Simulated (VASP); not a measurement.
OSZICAR of a VASP run on Au:

File OSZICAR:
```
       N       E                     dE             d eps       ncg     rms          rms(c)
DAV:   1    -0.859818381242E+02   -0.85982E+02   -0.38939E-06  1344   0.101E-02    0.516E-03
DAV:   2    -0.859818374119E+02    0.71229E-06   -0.22506E-06  1088   0.129E-02    0.417E-03
DAV:   3    -0.859818373174E+02    0.94438E-07   -0.31477E-07   808   0.353E-03    0.144E-03
DAV:   4    -0.859818373071E+02    0.10379E-07   -0.11901E-07   800   0.146E-03
   1 F= -.85981837E+02 E0= -.85978898E+02  d E =-.881922E-02
```

Which electronic solver shows in the log?

It is blocked Davidson (ALGO = Normal, or the opening steps of other solvers). The INCAR had ALGO = Normal.

Can the final energy be trusted as converged?

The run converged. It stopped with EDIFF = 1E-6, NELM = 100 (PBE GGA, plane waves, VASP's PBE PAW potentials (set 64)).

The cell is a thin slab with vacuum, built from Au (fcc).
